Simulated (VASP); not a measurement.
## CdTe (space group P6_3mc): computed properties

These are PBEsol GGA, VASP's PBE PAW potentials (set 64) (plane waves; VASP) values and carry that method's errors.

```yaml
space_group: P6_3mc (186)
cell: a = b = 4.5797 Å, c = 7.5042 Å, α = β = 90.00°, γ = 120.00°
volume_per_atom: 34.08 Å^3/atom
band gap (over mesh and band path): 0.70 eV
smallest direct gap (over mesh and band path): 0.70 eV
hill_bulk_modulus: 42.1 GPa
hill_shear_modulus: 13.5 GPa
Poisson's ratio: 0.356
band_edge_character: direct, Γ to Γ
density: 5.85 g/cm³
C11: 61.2 GPa
C12: 35.5 GPa
C13: 28.6 GPa
C33: 71.3 GPa
C44: 11.3 GPa
C66: 12.8 GPa
```

```
CELL_PARAMETERS angstrom
      4.57969     0.00000     0.00000
     -2.28984     3.96612     0.00000
      0.00000     0.00000     7.50417
ATOMIC_POSITIONS crystal
  Cd 0.33333 0.66667 0.00030
  Cd 0.66667 0.33333 0.50030
  Te 0.33333 0.66667 0.37470
  Te 0.66667 0.33333 0.87470
```

Unless said otherwise, spin-orbit coupling is left out, though it shifts the bands of the heavy elements here.

The structure comes from a computed database's CdTe entry (P6_3mc); how it stands against other phases isn't given here. It was relaxed first. Symmetry was kept, so distortions that lower it aren't found.
